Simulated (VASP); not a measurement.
# RbAsO3 (Pm-3m) in VASP: a series of runs

Runs on RbAsO3. Level: PBEsol. Tasks: single point.

Everything below comes from runs of VASP 6.6.1. Logs are shortened: lines on timing, memory, paths and dates and some standing lists are left out, and cuts for length are marked.

**1. The cell of the first run**

It takes space group Pm-3m (No. 221, cubic). Conventional cell: a = 3.878 Å, b = 3.878 Å, c = 3.878 Å, α = 90.00°, β = 90.00°, γ = 90.00°. Within 3.6 Å of Rb (site symmetry m-3m) lie 12 O at 2.74 Å and 8 As at 3.36 Å. Within 2.6 Å of As (site symmetry m-3m) lie 6 O at 1.94 Å. O (site symmetry 4/mmm) has 2 As at 1.94 Å within 2.6 Å.

**2. Single point, PBEsol**

Contents of INCAR:

```
SYSTEM = RbAsO3
PREC     = Accurate       ! precision mode
ENCUT    = 600            ! plane-wave cutoff, eV
EDIFF    = 1E-6           ! SCF threshold, eV
ISMEAR   = 1              ! smearing method
SIGMA    = 0.02           ! smearing width, eV
LREAL    = .FALSE.        ! projectors in reciprocal space
LASPH    = .TRUE.         ! aspherical terms in the spheres
NELM     = 120            ! most SCF steps
ALGO     = Normal         ! electronic algorithm
ISIF     = 2              ! what is computed and relaxed
LWAVE    = .FALSE.        ! write WAVECAR
LCHARG   = .TRUE.         ! write CHGCAR
GGA      = PS             ! functional
LELF     = .TRUE.         ! ELF
LVHAR    = .TRUE.       
NBANDS   = 24             ! bands
GGA_COMPAT= .FALSE.
```

Contents of KPOINTS:

```
regular mesh
0
G
  5 5 5
  0 0 0
```

Contents of POSCAR:

```
RbAsO3
1.0
    3.8778912882      0.0000000000      0.0000000000
    0.0000000000      3.8778912882      0.0000000000
    0.0000000000      0.0000000000      3.8778912882
Rb As O
1 1 3
Direct
    0.0000000000      0.0000000000      0.0000000000
    0.5000000000      0.5000000000      0.5000000000
    0.5000000000      0.5000000000      0.0000000000
    0.0000000000      0.5000000000      0.5000000000
    0.5000000000      0.0000000000      0.5000000000
```

Potentials or basis: VASP PAW PBE potentials, release 64 (Rb_sv, As, O).

The run is started by

```sh
> cat potpaw_PBE.64/Rb_sv/POTCAR potpaw_PBE.64/As/POTCAR potpaw_PBE.64/O/POTCAR > POTCAR
> mpirun -np 1 vasp_std > vasp.out
```

OUTCAR:

```text
SYSTEM = RbAsO3
   PREC = Accurate
   ENCUT = 600
   EDIFF = 1E-6
   ISMEAR = 1
   LREAL = .FALSE.
   LASPH = .TRUE.
   NELM = 120
   ISIF = 2
   GGA = PS

 ion  position               nearest neighbor table
   1  0.000  0.000  0.000-   3 2.74   4 2.74   5 2.74   4 2.74   5 2.74   3 2.74   4 2.74   4 2.74
                             3 2.74   5 2.74   5 2.74   3 2.74   2 3.36   2 3.36   2 3.36   2 3.36
   2  0.500  0.500  0.500-   3 1.94   4 1.94   5 1.94   3 1.94   5 1.94   4 1.94   1 3.36   1 3.36
                             1 3.36   1 3.36   1 3.36   1 3.36   1 3.36   1 3.36
   3  0.500  0.500  0.000-   2 1.94   2 1.94   1 2.74   1 2.74   1 2.74   1 2.74
   4  0.000  0.500  0.500-   2 1.94   2 1.94   1 2.74   1 2.74   1 2.74   1 2.74
   5  0.500  0.000  0.500-   2 1.94   2 1.94   1 2.74   1 2.74   1 2.74   1 2.74

  LATTYP: Found a simple cubic cell.
 ALAT       =     3.8778912882

  Lattice vectors:

 A1 = (   3.8778912882,   0.0000000000,   0.0000000000)
 A2 = (   0.0000000000,   3.8778912882,   0.0000000000)
 A3 = (   0.0000000000,   0.0000000000,   3.8778912882)

Analysis of symmetry for initial positions (statically):
=====================================================================
 Subroutine PRICEL returns:
 Original cell was already a primitive cell.

 Routine SETGRP: Setting up the symmetry group for a
 simple cubic supercell.

 Subroutine GETGRP returns: Found 48 space group operations
 (whereof 48 operations were pure point group operations)
 out of a pool of 48 trial point group operations.

The static configuration has the point symmetry O_h .

Analysis of symmetry for dynamics (positions and initial velocities):
=====================================================================
 Subroutine PRICEL returns:
 Original cell was already a primitive cell.

 Routine SETGRP: Setting up the symmetry group for a
 simple cubic supercell.

 Subroutine GETGRP returns: Found 48 space group operations
 (whereof 48 operations were pure point group operations)
 out of a pool of 48 trial point group operations.

The dynamic configuration has the point symmetry O_h .

 Subroutine INISYM returns: Found 48 space group operations
 (whereof 48 operations are pure point group operations),
 and found     1 'primitive' translations

----------------------------------------------------------------------------------------

                                     Primitive cell

  volume of cell :      58.3159

  direct lattice vectors                    reciprocal lattice vectors
     3.877891288  0.000000000  0.000000000     0.257872108  0.000000000  0.000000000
     0.000000000  3.877891288  0.000000000     0.000000000  0.257872108  0.000000000
     0.000000000  0.000000000  3.877891288     0.000000000  0.000000000  0.257872108

  length of vectors
     3.877891288  3.877891288  3.877891288     0.257872108  0.257872108  0.257872108

  position of ions in fractional coordinates (direct lattice)
     0.000000000  0.000000000  0.000000000
     0.500000000  0.500000000  0.500000000
     0.500000000  0.500000000  0.000000000
     0.000000000  0.500000000  0.500000000
     0.500000000  0.000000000  0.500000000

  ion indices of the primitive-cell ions
   primitive index   ion index
                 1           1
                 2           2
                 3           3
                 4           4
                 5           5

----------------------------------------------------------------------------------------

 KPOINTS: regular mesh

Automatic generation of k-mesh.
 Grid dimensions read from file:
 generate k-points for:    5    5    5

 Generating k-lattice:

  Cartesian coordinates                     Fractional coordinates (reciprocal lattice)
     0.051574422  0.000000000  0.000000000     0.200000000  0.000000000  0.000000000
     0.000000000  0.051574422  0.000000000     0.000000000  0.200000000  0.000000000
     0.000000000  0.000000000  0.051574422     0.000000000  0.000000000  0.200000000

  Length of vectors
     0.051574422  0.051574422  0.051574422

  Shift w.r.t. Gamma in fractional coordinates (k-lattice)
     0.000000000  0.000000000  0.000000000

 Subroutine IBZKPT returns following result:
 ===========================================

 Found     10 irreducible k-points:

 Following reciprocal coordinates:
            Coordinates               Weight
  0.000000  0.000000  0.000000      1.000000
  0.200000  0.000000  0.000000      6.000000
  0.400000  0.000000  0.000000      6.000000
  0.200000  0.200000  0.000000     12.000000
  0.400000  0.200000  0.000000     24.000000
  0.400000  0.400000  0.000000     12.000000
  0.200000  0.200000  0.200000      8.000000
  0.400000  0.200000  0.200000     24.000000
  0.400000  0.400000  0.200000     24.000000
  0.400000  0.400000  0.400000      8.000000
   k-points           NKPTS =     10   k-points in BZ     NKDIM =     10   number of bands    NBANDS=     24
   number of dos      NEDOS =    301   number of ions     NIONS =      5
   total plane-waves  NPLWV =  32768
   dimension x,y,z NGX =    32 NGY =   32 NGZ =   32
   dimension x,y,z NGXF=    64 NGYF=   64 NGZF=   64
   ions per type =               1   1   3
   NGX,Y,Z   is equivalent  to a cutoff of  13.72, 13.72, 13.72 a.u.
   NGXF,Y,Z  is equivalent  to a cutoff of  27.44, 27.44, 27.44 a.u.
 SYSTEM =  RbAsO3
   PREC   = accura    normal or accurate (medium, high low for compatibility)
   ISTART =      0    job   : 0-new  1-cont  2-samecut
   ICHARG =      2    charge: 1-file 2-atom 10-const
   ISPIN  =      1    spin polarized calculation?
   LNONCOLLINEAR =      F non collinear calculations
   LSORBIT =      F    spin-orbit coupling
   LASPH  =      T    aspherical Exc in radial PAW
   ENCUT  =  600.0 eV  44.10 Ry    6.64 a.u.   7.75  7.75  7.75*2*pi/ulx,y,z
   NELM   =    120;   NELMIN=  2; NELMDL= -5     # of ELM steps
   EDIFF  = 0.1E-05   stopping-criterion for ELM
   LREAL  =      F    real-space projection
   EDIFFG = 0.1E-04   stopping-criterion for IOM
   NSW    =      0    number of steps for IOM
   IBRION =     -1    ionic relax: 0-MD 1-quasi-New 2-CG
   NFREE  =      0    steps in history (QN), initial steepest desc. (CG)
   ISIF   =      2    stress and relaxation
   ISYM   =      2    0-nonsym 1-usesym 2-fastsym
   POTIM  = 0.5000    time-step for ionic-motion
   TEBEG  =    0.0;   TEEND  =   0.0 temperature during run
   PSTRESS=    0.0 pullay stress
   NELECT =      32.0000    total number of electrons
   NUPDOWN=      -1.0000    fix difference up-down
   EMIN   =  10.00;   EMAX   =-10.00  energy-range for DOS
   EFERMI =   0.00;   METHOD = LEGACY
   ISMEAR =     1;   SIGMA  =   0.02  broadening in eV -4-tet -1-fermi 0-gaus
   EFERMI_NEDOS =   21; number of points for ismear=-14 and -15
   IALGO  =     38    algorithm
   IMIX   =      4    mixing-type and parameters
     AMIX     =   0.40;   BMIX     =  1.00
     AMIX_MAG =   1.60;   BMIX_MAG =  1.00
  volume/ion in A,a.u.               =      11.66        78.71
  Fermi-wavevector in a.u.,A,eV,Ry     =   1.340281  2.532764 24.440868  1.796353
  Thomas-Fermi vector in A             =   2.468606
   LORBIT       =      0    0 simple, 1 ext, 2 COOP (PROOUT), +10 PAW based schemes
   GGA     = PS    functional components
   LHFCALC =     F    Hartree Fock is set to
   AEXX    =    0.0000 exact exchange contribution
   IVDW    =     0    specifies the selected vdW correction
   LEPSILON=     F    determine dielectric tensor
   LRPA    =     F    only Hartree local field effects (RPA)
 non-spin polarized calculation
 Methfessel and Paxton  Order N= 1 SIGMA  =   0.02
  energy-cutoff  :      600.00
  volume of cell :       58.32
 maximum number of plane-waves:      1959
 NGX is ok and might be reduce to    32
   NGX = 15   NGY = 15   NGZ = 15

 number of electron      31.9999982 magnetization

 Free energy of the ion-electron system (eV)
  ---------------------------------------------------
  ext. energy  EPLUGINS =         0.00000000
  ---------------------------------------------------
  free energy    TOTEN  =       -27.10653861 eV

  energy without entropy =      -27.10556979  energy(sigma->0) =      -27.10621567

 E-fermi :   2.7523     XC(G=0): -11.4706

 val. band max:        2.7513118143   @ k =   0.4000   0.4000   0.2000
 cond. band min:       2.8210565199   @ k =   0.4000   0.4000   0.4000
 fundamental gap:      0.0697447057
 Fermi energy:         2.7523175812

 k-point     1 :       0.0000    0.0000    0.0000
  band No.  band energies     occupation
      1     -20.3316      2.00000
      2     -16.4447      2.00000
      3     -13.4129      2.00000
      4     -13.4129      2.00000
      5      -5.3969      2.00000
      6      -5.3969      2.00000
[... 16 lines left out ...]
     23      12.6525      0.00000
     24      14.5190      0.00000

 k-point     2 :       0.2000    0.0000    0.0000
  band No.  band energies     occupation
      1     -20.2610      2.00000
      2     -16.3724      2.00000
      3     -13.7540      2.00000
      4     -13.4011      2.00000
      5      -5.1778      2.00000
      6      -5.1778      2.00000
[... 16 lines left out ...]
     23      13.0253      0.00000
     24      13.2733      0.00000

 k-point     3 :       0.4000    0.0000    0.0000
  band No.  band energies     occupation
      1     -20.1398      2.00000
      2     -16.2203      2.00000
      3     -14.3132      2.00000
      4     -13.3818      2.00000
      5      -5.3458      2.00000
      6      -4.6025      2.00000
[... 16 lines left out ...]
     23      14.0508      0.00000
     24      15.3562      0.00000

 k-point     4 :       0.2000    0.2000    0.0000
  band No.  band energies     occupation
      1     -20.2012      2.00000
      2     -16.2612      2.00000
      3     -13.8761      2.00000
      4     -13.5831      2.00000
      5      -5.9414      2.00000
      6      -4.9748      2.00000
[... 16 lines left out ...]
     23      13.3253      0.00000
     24      13.5167      0.00000

 k-point     5 :       0.4000    0.2000    0.0000
  band No.  band energies     occupation
      1     -20.1000      2.00000
      2     -16.0159      2.00000
      3     -14.3640      2.00000
      4     -13.6402      2.00000
      5      -6.6533      2.00000
      6      -4.5741      2.00000
[... 16 lines left out ...]
     23      14.3882      0.00000
     24      14.8589      0.00000

 k-point     6 :       0.4000    0.4000    0.0000
  band No.  band energies     occupation
      1     -20.0337      2.00000
      2     -15.5084      2.00000
      3     -14.4873      2.00000
      4     -14.2144      2.00000
      5      -7.5321      2.00000
      6      -4.6776      2.00000
[... 16 lines left out ...]
     23      14.8669      0.00000
     24      15.2416      0.00000

 k-point     7 :       0.2000    0.2000    0.2000
  band No.  band energies     occupation
      1     -20.1507      2.00000
      2     -16.1259      2.00000
      3     -13.8525      2.00000
      4     -13.8525      2.00000
      5      -6.8829      2.00000
      6      -4.8367      2.00000
[... 16 lines left out ...]
     23      13.5616      0.00000
     24      14.6723      0.00000

 k-point     8 :       0.4000    0.2000    0.2000
  band No.  band energies     occupation
      1     -20.0660      2.00000
      2     -15.8163      2.00000
      3     -14.3793      2.00000
      4     -13.8135      2.00000
      5      -7.7041      2.00000
      6      -4.7850      2.00000
[... 16 lines left out ...]
     23      14.3894      0.00000
     24      15.2446      0.00000

 k-point     9 :       0.4000    0.4000    0.2000
  band No.  band energies     occupation
      1     -20.0097      2.00000
      2     -15.3202      2.00000
      3     -14.4515      2.00000
      4     -14.2407      2.00000
      5      -8.6563      2.00000
      6      -4.9233      2.00000
[... 16 lines left out ...]
     23      14.7876      0.00000
     24      15.3200      0.00000

 k-point    10 :       0.4000    0.4000    0.4000
  band No.  band energies     occupation
      1     -19.9704      2.00000
      2     -14.8735      2.00000
      3     -14.3923      2.00000
      4     -14.3923      2.00000
      5      -9.8844      2.00000
      6      -5.2859      2.00000
[... 16 lines left out ...]
     23      14.7292      0.00000
     24      16.3568      0.00000

------------------------ aborting loop because EDIFF is reached ----------------------------------------

  FORCE on cell =-STRESS in cart. coord.  units (eV):
  Direction    XX          YY          ZZ          XY          YZ          ZX
  --------------------------------------------------------------------------------------
  -------------------------------------------------------------------------------------
  Total        0.1909048      0.1909048      0.1909048      0.0000000     -0.0000000      0.0000000
  in kB        5.2449408      5.2449408      5.2449408      0.0000000     -0.0000000      0.0000000
  external PRESSURE =       5.2449408 kB  Pullay stress =       0.0000000 kB

 VOLUME and BASIS-vectors are now :
 -----------------------------------------------------------------------------
  energy-cutoff  :      600.00
  volume of cell :       58.32
      direct lattice vectors                 reciprocal lattice vectors
     3.877891288  0.000000000  0.000000000     0.257872108  0.000000000  0.000000000
     0.000000000  3.877891288  0.000000000     0.000000000  0.257872108  0.000000000
     0.000000000  0.000000000  3.877891288     0.000000000  0.000000000  0.257872108

 POSITION                                       TOTAL-FORCE (eV/Angst)
 -----------------------------------------------------------------------------------
      0.00000      0.00000      0.00000         0.000000      0.000000      0.000000
      1.93895      1.93895      1.93895         0.000000      0.000000      0.000000
      1.93895      1.93895      0.00000         0.000000      0.000000      0.000000
      0.00000      1.93895      1.93895         0.000000      0.000000      0.000000
      1.93895      0.00000      1.93895         0.000000      0.000000      0.000000
 -----------------------------------------------------------------------------------
    total drift:                                0.000000     -0.000000     -0.000000

  FREE ENERGIE OF THE ION-ELECTRON SYSTEM (eV)
  ---------------------------------------------------
  free  energy   TOTEN  =       -27.1065386112 eV

  energy  without entropy=      -27.1055697861  energy(sigma->0) =      -27.10621567
```

Run time: 30 s. Hardware: 1 thread of Intel Xeon 8259CL, shared host; peak memory 0.19 GiB.

What came out:

* Free energy: -27.1065 eV
* Pressure: 0.5 GPa
* Band gap on the k mesh: zero (band 16 reaches 2.82 eV, above the bottom of band 17 at 2.45 eV)

Caveat: the PAW data sets were made with another functional, which shifts forces and pressure a little.

**3. Single point, PBEsol**

Contents of INCAR:

```
ALGO = Normal
EDIFF = 1E-6
ENCUT = 600
GGA = PS
GGA_COMPAT = False
ISIF = 2
ISMEAR = 1
LASPH = True
LCHARG = True
LELF = True
LREAL = False
LVHAR = True
LWAVE = False
NBANDS = 24
NELM = 120
PREC = Accurate
SIGMA = 0.02
```

Contents of KPOINTS:

```
k-points
0
Gamma
  5 5 5
```

POSCAR is that of step 2.

Potentials or basis: VASP PAW PBE potentials, release 64 (Rb_sv, As, O).

The run is started by

```sh
> cat potpaw_PBE.64/Rb_sv/POTCAR potpaw_PBE.64/As/POTCAR potpaw_PBE.64/O/POTCAR > POTCAR
> mpirun -np 1 vasp_std > vasp.out
```

Run time: 33 s. Hardware: 1 thread of Intel Xeon 8259CL, shared host; peak memory 0.18 GiB.

The run converged. Its results:

| Property | Result |
| --- | --- |
| Free energy | -27.1065 eV |
| Pressure | 0.5 GPa |
| Band gap on the k mesh | zero (band 16 reaches 2.82 eV, above the bottom of band 17 at 2.45 eV) |

Levels at points of the mesh, in eV from the Fermi level:
```tsv
k point	band 14	band 15	band 16	band 17	band 18	band 19
(0.00, 0.00, 0.00)	-0.95	-0.30	-0.30	-0.30	8.30	8.30
```

Caveat: the PAW data sets were made with another functional, which shifts forces and pressure a little.

**4. Single point, PBEsol**

This run uses another cell than the first one, of 11.55 Å³/atom, 0.990 times its volume.

Contents of INCAR:

```
SYSTEM = RbAsO3
PREC = Accurate ; ENCUT = 600
EDIFF = 1E-6 ; ISMEAR = 1
SIGMA = 0.02 ; LREAL = .FALSE.
LASPH = .TRUE. ; NELM = 120
ALGO = Normal ; ISIF = 2
LWAVE = .FALSE. ; LCHARG = .TRUE.
GGA = PS ; LELF = .TRUE.
LVHAR = .TRUE. ; NBANDS = 24
GGA_COMPAT = .FALSE.
```

Contents of KPOINTS:

```
Automatic mesh
0
G
  5 5 5
  0 0 0
```

Changes to POSCAR since step 3:

```diff
@@ -2,5 +2,5 @@
 1.0
-    3.8778912882      0.0000000000      0.0000000000
-    0.0000000000      3.8778912882      0.0000000000
-    0.0000000000      0.0000000000      3.8778912882
+    3.8649216553      0.0000000000      0.0000000000
+    0.0000000000      3.8649216553      0.0000000000
+    0.0000000000      0.0000000000      3.8649216553
 Rb As O
```

The run is started by

```sh
> cat potpaw_PBE.64/Rb_sv/POTCAR potpaw_PBE.64/As/POTCAR potpaw_PBE.64/O/POTCAR > POTCAR
> mpirun -np 1 vasp_std > vasp.out
```

It took 31 s on 1 thread of Intel Xeon 8259CL, shared host; peak memory 0.18 GiB.

It converged, with:

| Property | Result |
| --- | --- |
| Free energy | -27.1005 eV |
| Pressure | 2.1 GPa |
| Band gap on the k mesh | zero (band 16 reaches 2.91 eV, above the bottom of band 17 at 2.55 eV) |

Levels at points of the mesh, in eV from the Fermi level:
```
           k point  band 12  band 13  band 14  band 15  band 16  band 17  band 18  band 19  band 20  band 21
(0.00, 0.00, 0.00)    -0.97    -0.97    -0.97    -0.29    -0.29    -0.29     8.31     8.31     9.42     9.91
```

Caveat: the PAW data sets were made with another functional, which shifts forces and pressure a little.

**5. Single point, PBEsol**

This run uses another cell than the first one, of 11.78 Å³/atom, 1.010 times its volume.

Contents of INCAR:

```
SYSTEM = RbAsO3
PREC = Accurate
ENCUT = 600
EDIFF = 1E-6
ISMEAR = 1
SIGMA = 0.02
LREAL = .False.
LASPH = .True.
NELM = 120
ALGO = Normal
ISIF = 2
LWAVE = .False.
LCHARG = .False.
GGA = PS
NBANDS = 24
GGA_COMPAT = .False.
```

Contents of KPOINTS:

```
regular mesh
0
Gamma
  5 5 5
  0 0 0
```

Changes to POSCAR since step 4:

```diff
@@ -2,5 +2,5 @@
 1.0
-    3.8649216553      0.0000000000      0.0000000000
-    0.0000000000      3.8649216553      0.0000000000
-    0.0000000000      0.0000000000      3.8649216553
+    3.8907747426      0.0000000000      0.0000000000
+    0.0000000000      3.8907747426      0.0000000000
+    0.0000000000      0.0000000000      3.8907747426
 Rb As O
```

The run is started by

```sh
> cat potpaw_PBE.64/Rb_sv/POTCAR potpaw_PBE.64/As/POTCAR potpaw_PBE.64/O/POTCAR > POTCAR
> mpirun -np 1 vasp_std > vasp.out
```

Run time: 25 s. Hardware: 1 thread of Intel Xeon 8259CL, shared host; peak memory 0.18 GiB.

It converged, with:

| Property | Result |
| --- | --- |
| Free energy | -27.1070 eV |
| Pressure | -0.9 GPa |
| Band gap on the k mesh | zero (band 16 reaches 2.73 eV, above the bottom of band 17 at 2.35 eV) |

Levels at points of the mesh, in eV from the Fermi level:
```csv
k point,band 14,band 15,band 16,band 17,band 18,band 19
"(0.00, 0.00, 0.00)",-0.94,-0.31,-0.31,-0.31,8.30,8.30
```

Caveat: the PAW data sets were made with another functional, which shifts forces and pressure a little.

**6. Overview**

```csv
cell,gap on the mesh (eV),pressure (GPa)
"a = 3.878 Å, 5 atoms",none,0.5
"a = 3.865 Å, 5 atoms",none,2.1
"a = 3.891 Å, 5 atoms",none,-0.9
```

Alike in all rows: task single point; level PBEsol; potentials or basis VASP PAW PBE potentials, release 64 (Rb_sv, As, O); no spin polarisation; k mesh 5 × 5 × 5; cutoff (eV) 600; smearing methfessel-paxton 0.02 eV.

Caveats: the PAW data sets were made with another functional, which shifts forces and pressure a little.

Total energies depend on the potentials used, so only differences within one code and one set of settings carry meaning.
